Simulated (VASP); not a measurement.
# TaCuN2 in VASP: single point with r2SCAN

Aim: the single point of TaCuN2 with r2SCAN.

Everything below comes from runs of VASP 6.6.1. Logs are shortened: lines on timing, memory, paths and dates and some standing lists are left out, and cuts for length are marked.

## Step 1: The slab as given

The cell holds a slab with vacuum, 8 atoms: a = 3.169 Å, b = 6.336 Å, c = 17.388 Å, α = 90.00°, β = 90.00°, γ = 102.94°.

The cell was built by a generator and needn't be a form met in nature.

## Step 2: Single point, r2SCAN

The input, POSCAR:

```
TaCuN2
1.0
    3.1694230000      0.0000000000      0.0000000000
   -1.4193440000      6.1749520000      0.0000000000
    0.0000000000      0.0000000000     17.3881050000
Ta Cu N
2 2 4
Direct
    0.8659380000      0.4327010000      0.1278670000
    0.3518610000      0.3640170000      0.2752070000
    0.1266580000      0.9832600000      0.0493080000
    0.5737620000      0.9025350000      0.2057130000
    0.3032420000      0.3256880000      0.0638930000
    0.7511140000      0.2464220000      0.2270980000
    0.9486850000      0.6334280000      0.0302560000
    0.4365400000      0.5468280000      0.1888120000
```

The input, INCAR.step1:

```
SYSTEM = TaCuN2
PREC = Accurate
ENCUT = 520
ISMEAR = 0
SIGMA = 0.1
LREAL = .FALSE.
LASPH = .TRUE.
NELM = 100
LMAXMIX = 4
NBANDS = 42
GGA = PE
ALGO = Normal
EDIFF = 1E-4
LWAVE = .TRUE.
LCHARG = .FALSE.
```

The input, INCAR.step2:

```
SYSTEM = TaCuN2
PREC = Accurate
ENCUT = 520
EDIFF = 1E-7
ISMEAR = -1
SIGMA = 0.1
LREAL = .FALSE.
LASPH = .TRUE.
NELM = 100
ALGO = Normal
ISIF = 2
LWAVE = .FALSE.
LCHARG = .FALSE.
LMAXMIX = 4
METAGGA = R2SCAN
LMIXTAU = .TRUE.
LORBIT = 11
NBANDS = 42
ISTART = 1
```

The input, KPOINTS:

```
Automatic mesh
0
G
  6 3 1
  0 0 0
```

Potentials or basis: VASP PAW PBE potentials, release 64 (Ta_pv, Cu, N).

The run is started by

```bash
$ cat potpaw_PBE.64/Ta_pv/POTCAR potpaw_PBE.64/Cu/POTCAR potpaw_PBE.64/N/POTCAR > POTCAR
$ cp INCAR.step1 INCAR
$ mpirun -np 1 vasp_std > vasp.out
$ cp INCAR.step2 INCAR
$ mpirun -np 1 vasp_std > vasp.out
```

OUTCAR:

```text
SYSTEM = TaCuN2
   PREC = Accurate
   ENCUT = 520
   EDIFF = 1E-7
   ISMEAR = -1
   LREAL = .FALSE.
   LASPH = .TRUE.
   NELM = 100
   ISIF = 2
   METAGGA = R2SCAN
   LORBIT = 11
   ISTART = 1

 ion  position               nearest neighbor table
   1  0.866  0.433  0.128-   8 1.98   5 2.01   6 2.08   8 2.08   5 2.08   7 2.10   2 3.01   2 3.07

   2  0.352  0.364  0.275-   6 1.81   8 1.88   6 2.06   1 3.01   1 3.07
   3  0.127  0.983  0.049-   5 2.13   7 2.19
   4  0.574  0.903  0.206-   6 2.16   8 2.22
   5  0.303  0.326  0.064-   1 2.01   1 2.08   3 2.13
   6  0.751  0.246  0.227-   2 1.81   2 2.06   1 2.08   4 2.16
   7  0.949  0.633  0.030-   1 2.10   3 2.19
   8  0.437  0.547  0.189-   2 1.88   1 1.98   1 2.08   4 2.22

  LATTYP: Found a simple monoclinic cell.
 ALAT       =     3.1694230000
 B/A-ratio  =     5.4862052178
 C/A-ratio  =     1.9990939177
 COS(beta)  =    -0.2240135370

  Lattice vectors:

 A1 = (   3.1694230000,   0.0000000000,   0.0000000000)
 A2 = (   0.0000000000,   0.0000000000, -17.3881050000)
 A3 = (  -1.4193440000,   6.1749520000,   0.0000000000)

Analysis of symmetry for initial positions (statically):
=====================================================================
 Subroutine PRICEL returns:
 Original cell was already a primitive cell.

 Routine SETGRP: Setting up the symmetry group for a
 simple monoclinic supercell.

 Subroutine GETGRP returns: Found  1 space group operations
 (whereof  1 operations were pure point group operations)
 out of a pool of  4 trial point group operations.

The static configuration has the point symmetry C_1 .

Analysis of symmetry for dynamics (positions and initial velocities):
=====================================================================
 Subroutine PRICEL returns:
 Original cell was already a primitive cell.

 Routine SETGRP: Setting up the symmetry group for a
 simple monoclinic supercell.

 Subroutine GETGRP returns: Found  1 space group operations
 (whereof  1 operations were pure point group operations)
 out of a pool of  4 trial point group operations.

The dynamic configuration has the point symmetry C_1 .

 Subroutine INISYM returns: Found  1 space group operations
 (whereof  1 operations are pure point group operations),
 and found     1 'primitive' translations

----------------------------------------------------------------------------------------

                                     Primitive cell

  volume of cell :     340.3032

  direct lattice vectors                    reciprocal lattice vectors
     3.169423000  0.000000000  0.000000000     0.315514843  0.072522685  0.000000000
    -1.419344000  6.174952000  0.000000000     0.000000000  0.161944579  0.000000000
     0.000000000  0.000000000 17.388105000     0.000000000  0.000000000  0.057510580

  length of vectors
     3.169423000  6.335974242 17.388105000     0.323742422  0.161944579  0.057510580

  position of ions in fractional coordinates (direct lattice)
     0.865938000  0.432701000  0.127867000
     0.351861000  0.364017000  0.275207000
     0.126658000  0.983260000  0.049308000
     0.573762000  0.902535000  0.205713000
     0.303242000  0.325688000  0.063893000
     0.751114000  0.246422000  0.227098000
     0.948685000  0.633428000  0.030256000
     0.436540000  0.546828000  0.188812000

  ion indices of the primitive-cell ions
   primitive index   ion index
                 1           1
                 2           2
                 3           3
                 4           4
                 5           5
                 6           6
                 7           7
                 8           8

----------------------------------------------------------------------------------------

 KPOINTS: Automatic mesh

Automatic generation of k-mesh.
 Grid dimensions read from file:
 generate k-points for:    6    3    1

 Generating k-lattice:

  Cartesian coordinates                     Fractional coordinates (reciprocal lattice)
     0.052585807  0.012087114  0.000000000     0.166666667  0.000000000  0.000000000
     0.000000000  0.053981526  0.000000000     0.000000000  0.333333333  0.000000000
     0.000000000  0.000000000  0.057510580     0.000000000  0.000000000  1.000000000

  Length of vectors
     0.053957070  0.053981526  0.057510580

  Shift w.r.t. Gamma in fractional coordinates (k-lattice)
     0.000000000  0.000000000  0.000000000

 Subroutine IBZKPT returns following result:
 ===========================================

 Found     10 irreducible k-points:

 Following reciprocal coordinates:
            Coordinates               Weight
  0.000000  0.000000  0.000000      1.000000
  0.166667  0.000000  0.000000      2.000000
  0.333333  0.000000  0.000000      2.000000
  0.500000 -0.000000  0.000000      1.000000
  0.000000  0.333333  0.000000      2.000000
  0.166667  0.333333  0.000000      2.000000
  0.333333  0.333333  0.000000      2.000000
  0.500000  0.333333  0.000000      2.000000
 -0.333333  0.333333  0.000000      2.000000
 -0.166667  0.333333  0.000000      2.000000
   k-points           NKPTS =     10   k-points in BZ     NKDIM =     10   number of bands    NBANDS=     42
   number of dos      NEDOS =    301   number of ions     NIONS =      8
   total plane-waves  NPLWV = 161280
   dimension x,y,z NGX =    24 NGY =   48 NGZ =  140
   dimension x,y,z NGXF=    48 NGYF=   96 NGZF=  280
   ions per type =               2   2   4
   NGX,Y,Z   is equivalent  to a cutoff of  12.59, 12.59, 13.39 a.u.
   NGXF,Y,Z  is equivalent  to a cutoff of  25.18, 25.19, 26.77 a.u.
 SYSTEM =  TaCuN2
   PREC   = accura    normal or accurate (medium, high low for compatibility)
   ISTART =      1    job   : 0-new  1-cont  2-samecut
   ICHARG =      0    charge: 1-file 2-atom 10-const
   ISPIN  =      1    spin polarized calculation?
   LNONCOLLINEAR =      F non collinear calculations
   LSORBIT =      F    spin-orbit coupling
   LASPH  =      T    aspherical Exc in radial PAW
   ENCUT  =  520.0 eV  38.22 Ry    6.18 a.u.   5.89 11.78 32.33*2*pi/ulx,y,z
   NELM   =    100;   NELMIN=  2; NELMDL=  0     # of ELM steps
   EDIFF  = 0.1E-06   stopping-criterion for ELM
   LREAL  =      F    real-space projection
   EDIFFG = 0.1E-05   stopping-criterion for IOM
   NSW    =      0    number of steps for IOM
   IBRION =     -1    ionic relax: 0-MD 1-quasi-New 2-CG
   NFREE  =      0    steps in history (QN), initial steepest desc. (CG)
   ISIF   =      2    stress and relaxation
   ISYM   =      2    0-nonsym 1-usesym 2-fastsym
   POTIM  = 0.5000    time-step for ionic-motion
   TEBEG  =    0.0;   TEEND  =   0.0 temperature during run
   PSTRESS=    0.0 pullay stress
   NELECT =      64.0000    total number of electrons
   NUPDOWN=      -1.0000    fix difference up-down
   EMIN   =  10.00;   EMAX   =-10.00  energy-range for DOS
   EFERMI =   0.00;   METHOD = LEGACY
   ISMEAR =    -1;   SIGMA  =   0.10  broadening in eV -4-tet -1-fermi 0-gaus
   EFERMI_NEDOS =   21; number of points for ismear=-14 and -15
   IALGO  =     38    algorithm
   IMIX   =      4    mixing-type and parameters
     AMIX     =   0.40;   BMIX     =  1.00
     AMIX_MAG =   1.60;   BMIX_MAG =  1.00
  volume/ion in A,a.u.               =      42.54       287.06
  Fermi-wavevector in a.u.,A,eV,Ry     =   0.937950  1.772468 11.969716  0.879749
  Thomas-Fermi vector in A             =   2.065112
   LORBIT       =     11    0 simple, 1 ext, 2 COOP (PROOUT), +10 PAW based schemes
   METAGGA = R2SCAN    functional components
   LHFCALC =     F    Hartree Fock is set to
   AEXX    =    0.0000 exact exchange contribution
   IVDW    =     0    specifies the selected vdW correction
   LEPSILON=     F    determine dielectric tensor
   LRPA    =     F    only Hartree local field effects (RPA)
 non-spin polarized calculation
  energy-cutoff  :      520.00
  volume of cell :      340.30
 maximum number of plane-waves:      9198
   NGX = 11   NGY = 23   NGZ = 65

 number of electron      64.0000012 magnetization

 Free energy of the ion-electron system (eV)
  ---------------------------------------------------
  ext. energy  EPLUGINS =         0.00000000
  ---------------------------------------------------
  free energy    TOTEN  =      -149.39860123 eV

  energy without entropy =     -149.21071263  energy(sigma->0) =     -149.30465693

 E-fermi :  -2.0720     XC(G=0):  -4.6443

 val. band max:       -2.0839162095   @ k =   0.3333   0.0000   0.0000
 cond. band min:      -2.0447918563   @ k =   0.0000   0.0000   0.0000
 fundamental gap:      0.0391243532
 Fermi energy:        -2.0719949113

 k-point     1 :       0.0000    0.0000    0.0000
  band No.  band energies     occupation
      1     -39.4219      2.00000
      2     -39.2402      2.00000
      3     -38.8938      2.00000
      4     -38.5006      2.00000
      5     -38.3976      2.00000
      6     -38.2709      2.00000
[... 34 lines left out ...]
     41       1.4473      0.00000
     42       2.0454      0.00000

 k-point     2 :       0.1667    0.0000    0.0000
  band No.  band energies     occupation
      1     -39.4145      2.00000
      2     -39.2679      2.00000
      3     -38.9675      2.00000
      4     -38.4864      2.00000
      5     -38.4081      2.00000
      6     -38.3649      2.00000
[... 34 lines left out ...]
     41       1.4365      0.00000
     42       1.9610      0.00000

 k-point     3 :       0.3333    0.0000    0.0000
  band No.  band energies     occupation
      1     -39.4593      2.00000
      2     -39.3407      2.00000
      3     -39.0331      2.00000
      4     -38.5943      2.00000
      5     -38.4520      2.00000
      6     -38.3824      2.00000
[... 34 lines left out ...]
     41       1.7648      0.00000
     42       2.5571      0.00000

 k-point     4 :       0.5000   -0.0000    0.0000
  band No.  band energies     occupation
      1     -39.5343      2.00000
      2     -39.3514      2.00000
      3     -39.0427      2.00000
      4     -38.6812      2.00000
      5     -38.4380      2.00000
      6     -38.3831      2.00000
[... 34 lines left out ...]
     41       1.6979      0.00000
     42       2.3365      0.00000

 k-point     5 :       0.0000    0.3333    0.0000
  band No.  band energies     occupation
      1     -39.4219      2.00000
      2     -39.2402      2.00000
      3     -38.8938      2.00000
      4     -38.5006      2.00000
      5     -38.3976      2.00000
      6     -38.2709      2.00000
[... 34 lines left out ...]
     41       1.7046      0.00000
     42       2.0522      0.00000

 k-point     6 :       0.1667    0.3333    0.0000
  band No.  band energies     occupation
      1     -39.4145      2.00000
      2     -39.2679      2.00000
      3     -38.9675      2.00000
      4     -38.4865      2.00000
      5     -38.4081      2.00000
      6     -38.3649      2.00000
[... 34 lines left out ...]
     41       1.5018      0.00000
     42       2.3745      0.00000

 k-point     7 :       0.3333    0.3333    0.0000
  band No.  band energies     occupation
      1     -39.4593      2.00000
      2     -39.3408      2.00000
      3     -39.0332      2.00000
      4     -38.5943      2.00000
      5     -38.4520      2.00000
      6     -38.3824      2.00000
[... 34 lines left out ...]
     41       1.9404      0.00000
     42       2.7943      0.00000

 k-point     8 :       0.5000    0.3333    0.0000
  band No.  band energies     occupation
      1     -39.5343      2.00000
      2     -39.3514      2.00000
      3     -39.0427      2.00000
      4     -38.6812      2.00000
      5     -38.4380      2.00000
      6     -38.3831      2.00000
[... 34 lines left out ...]
     41       1.6407      0.00000
     42       2.4401      0.00000

 k-point     9 :      -0.3333    0.3333    0.0000
  band No.  band energies     occupation
      1     -39.4593      2.00000
      2     -39.3408      2.00000
      3     -39.0331      2.00000
      4     -38.5943      2.00000
      5     -38.4520      2.00000
      6     -38.3824      2.00000
[... 34 lines left out ...]
     41       1.7746      0.00000
     42       2.5369      0.00000

 k-point    10 :      -0.1667    0.3333    0.0000
  band No.  band energies     occupation
      1     -39.4145      2.00000
      2     -39.2679      2.00000
      3     -38.9675      2.00000
      4     -38.4865      2.00000
      5     -38.4081      2.00000
      6     -38.3649      2.00000
[... 34 lines left out ...]
     41       1.5437      0.00000
     42       2.2200      0.00000

------------------------ aborting loop because EDIFF is reached ----------------------------------------

  FORCE on cell =-STRESS in cart. coord.  units (eV):
  Direction    XX          YY          ZZ          XY          YZ          ZX
  --------------------------------------------------------------------------------------
  -------------------------------------------------------------------------------------
  Total        7.9838099    -10.8935817      0.1966268     -3.9853005      0.9485342     -3.4472245
  in kB       37.5884767    -51.2879372      0.9257362    -18.7631438      4.4657824    -16.2298350
  external PRESSURE =      -4.2579081 kB  Pullay stress =       0.0000000 kB

 VOLUME and BASIS-vectors are now :
 -----------------------------------------------------------------------------
  energy-cutoff  :      520.00
  volume of cell :      340.30
      direct lattice vectors                 reciprocal lattice vectors
     3.169423000  0.000000000  0.000000000     0.315514843  0.072522685  0.000000000
    -1.419344000  6.174952000  0.000000000     0.000000000  0.161944579  0.000000000
     0.000000000  0.000000000 17.388105000     0.000000000  0.000000000  0.057510580

 POSITION                                       TOTAL-FORCE (eV/Angst)
 -----------------------------------------------------------------------------------
      2.13037      2.67191      2.22336         0.447450      0.081359     -8.370668
      0.59853      2.24779      4.78533        -2.110917      1.819499      0.422133
     -0.99415      6.07158      0.85737         0.018655     -0.678681      0.067134
      0.53749      5.57311      3.57696         0.134720     -0.133288     -0.413955
      0.49884      2.01111      1.11098         0.558687     -2.803904      1.108769
      2.03084      1.52164      3.94880         2.534962     -5.315037      1.004117
      2.10773      3.91139      0.52609         0.104190      2.115626      2.589240
      0.60744      3.37664      3.28308        -1.687745      4.914426      3.593229
 -----------------------------------------------------------------------------------
    total drift:                                0.010679     -0.016103      0.023296

  FREE ENERGIE OF THE ION-ELECTRON SYSTEM (eV)
  ---------------------------------------------------
  free  energy   TOTEN  =      -149.3986012266 eV

  energy  without entropy=     -149.2107126349  energy(sigma->0) =     -149.30465693

 total charge

# of ion       s       p       d       tot
------------------------------------------
    1        0.372   6.341   2.245   8.957
    2        0.404   6.218   2.521   9.143
    3        0.347   0.176   9.198   9.721
    4        0.292   0.159   9.297   9.748
    5        1.291   2.357   0.000   3.648
    6        1.289   2.575   0.000   3.864
    7        1.337   2.098   0.000   3.435
    8        1.291   2.576   0.000   3.867
--------------------------------------------------
tot          6.624  22.498  23.261  52.384
```

Wall time 13 min (1 thread of Intel Xeon 6975P-C (Granite Rapids), shared host); peak memory 0.49 GiB.

What came out:

- Free energy: -149.3986 eV
- Largest force: 8.383 eV/Å
- Band gap on the k mesh: 0.04 eV, indirect (least direct gap 0.17 eV)
- Valence electrons inside the program's atomic spheres: Ta 8.96, 9.14; Cu 9.72, 9.75; N 3.65, 3.86, 3.44, 3.87

Forces in eV/Å, atoms in the order of the input:
```
Ta   0.447  0.081 -8.371
Ta  -2.111  1.819  0.422
Cu   0.019 -0.679  0.067
Cu   0.135 -0.133 -0.414
N    0.559 -2.804  1.109
N    2.535 -5.315  1.004
N    0.104  2.116  2.589
N   -1.688  4.914  3.593
```

Caveat: the PAW data sets were made with another functional, which shifts forces and pressure a little; spin-orbit coupling is left out, which moves the levels of the heavy elements.
